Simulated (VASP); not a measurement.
Mg$_{2}$Ge (space group Fm-3m): the measured cell of entry 9009014 of the Crystallography Open Database is

```
Mg2Ge
1.0
    0.00000     3.18900     3.18900
    3.18900     0.00000     3.18900
    3.18900     3.18900     0.00000
Ge Mg
1 2
Direct
  0.00000   0.00000   0.00000
  0.25000   0.25000   0.25000
  0.75000   0.75000   0.75000
```

Method: SCAN meta-GGA, VASP's PBE PAW potentials (set 64) (plane waves; VASP 6.6.1). Run with 400 eV cut-off, 7×7×7 Γ-centred mesh, tetrahedra with Blöchl corrections, potentials Ge_d Mg.

The calculation is for a static lattice at zero pressure; the measurement, whose temperature isn't given here, holds thermal and zero-point expansion. The entry's conditions were not checked, so it may have been measured under pressure.

Problem. How far does the relaxed conventional cell lie from the measured one?

Solution. 
```json
[
 {"": "a (Å)", "measured": "6.378", "computed": "6.337", "difference": "-0.7 %"},
 {"": "V (Å³/atom)", "measured": "21.62", "computed": "21.20", "difference": "-1.9 %"}
]
```

The structure comes from a measured Mg2Ge entry (Fm-3m) of the Crystallography Open Database, whose conditions weren't checked. It was relaxed first. Symmetry was kept, so distortions that lower it aren't found.
